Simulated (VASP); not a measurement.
A VASP calculation is set up with these files.

**INCAR**
```
SYSTEM = Be2C
PREC = Accurate
ENCUT = 520
EDIFF = 1E-6
NELM = 100
ALGO = Normal
LREAL = .FALSE.
LASPH = .TRUE.
ISMEAR = 1
SIGMA = 0.5
GGA = PE
LWAVE = .FALSE.
LCHARG = .FALSE.
ISIF = 2
```

File KPOINTS:
```
Automatic mesh
0
Gamma
7 7 7
0 0 0
```

**POSCAR**
```
Be2C
1
    0.0000000000     2.2134000000     2.2134000000
    2.2134000000     0.0000000000     2.2134000000
    2.2134000000     2.2134000000     0.0000000000
Be C
2 1
Direct
  0.2500000000   0.2500000000   0.2500000000
  0.7500000000   0.7500000000   0.7500000000
  0.0000000000   0.0000000000   0.0000000000
```

POTCAR, in this order: Be C (PBE.64 set). Program: vasp_std.

One choice in this input is risky. Which, and does it do harm here?

The risk: Methfessel-Paxton smearing was used on a material with a gap. Here it does no harm: the run (PBE GGA, plane waves, VASP's PBE PAW potentials (set 64)) converges to the same energy and pressure as with the safe setting.
**OSZICAR**
```
       N       E                     dE             d eps       ncg     rms          rms(c)
DAV:   1     0.263091832560E+01    0.26309E+01   -0.39842E+03   320   0.901E+02
DAV:   2    -0.180278354751E+02   -0.20659E+02   -0.19730E+02   504   0.119E+02
DAV:   3    -0.184324058343E+02   -0.40457E+00   -0.40452E+00   352   0.170E+01
DAV:   4    -0.184344553758E+02   -0.20495E-02   -0.20495E-02   520   0.134E+00
DAV:   5    -0.184344566688E+02   -0.12931E-05   -0.12923E-05   368   0.222E-02    0.515E+00
DAV:   6    -0.174511512266E+02    0.98331E+00   -0.42510E+00   328   0.113E+01    0.201E+00
DAV:   7    -0.174085463715E+02    0.42605E-01   -0.12129E-01   480   0.293E+00    0.120E+00
DAV:   8    -0.174002086795E+02    0.83377E-02   -0.92452E-03   320   0.137E+00    0.158E-01
DAV:   9    -0.174002385571E+02   -0.29878E-04   -0.60252E-05   520   0.736E-02    0.122E-01
DAV:  10    -0.174002920861E+02   -0.53529E-04   -0.20620E-04   344   0.113E-01    0.153E-02
DAV:  11    -0.174002860034E+02    0.60827E-05   -0.55909E-05   368   0.415E-02    0.280E-03
DAV:  12    -0.174002859869E+02    0.16544E-07   -0.12071E-06   248   0.116E-02
   1 F= -.17400286E+02 E0= -.17401682E+02  d E =0.418894E-02
```

The compound is Be2C in the antifluorite structure. The cell was not relaxed at this level.
